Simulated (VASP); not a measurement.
A convergence study with VASP on Ti (hcp): one setting is varied, all else stays as given below, so the limit is that of these other settings.

```yaml
crystal:
  lattice:
    - [1.47500, -2.55477, 0.00000]
    - [1.47500, 2.55477, 0.00000]
    - [0.00000, 0.00000, 4.68000]
  atoms:
    - { symbol: Ti, position: [0.33333, 0.66667, 0.25000] }
    - { symbol: Ti, position: [0.66667, 0.33333, 0.75000] }
```

Calculation: PBE GGA, VASP's PBE PAW potentials (set 64) (plane waves; VASP 6.6.1). The tightest run used: 550 eV cut-off, 12×12×7 Γ-centred mesh, first-order Methfessel-Paxton smearing of 0.10 eV, potentials Ti_sv.

The reference is NBANDS = 140, which took about 9 core-minutes. Times come from single runs on busy shared machines, so they are rough: good to a factor of about 2.

### Question
Of the settings NBANDS = 13; NBANDS = 14; NBANDS = 16; NBANDS = 20; NBANDS = 28; NBANDS = 44; NBANDS = 76; NBANDS = 140, which is the lowest that keeps the difference from the reference in E (eV/atom) within 0.002 from there on, and what does it cost?

### Answer
NBANDS = 14; its cost over the reference is about 1/8.
```tsv
setting	difference in E (eV/atom)	cost over the reference
NBANDS = 13	0.0045	about 1/6
NBANDS = 14	0.0000	about 1/8
NBANDS = 16	0.0000	about 1/7
NBANDS = 20	0.0000	about 1/6
NBANDS = 28	0.0000	about 1/4
NBANDS = 44	0.0000	about 1/3
NBANDS = 76	0.0000	within a factor of 2
NBANDS = 140	0.0000	reference
```

Left out are rungs that failed or repeat a setting and relaxations that didn't move; long series are thinned to 24 rows.

The compound is Ti in the hcp structure. The cell was not relaxed at this level. At NBANDS = 13 the highest band is still partly occupied, so more bands are needed there.
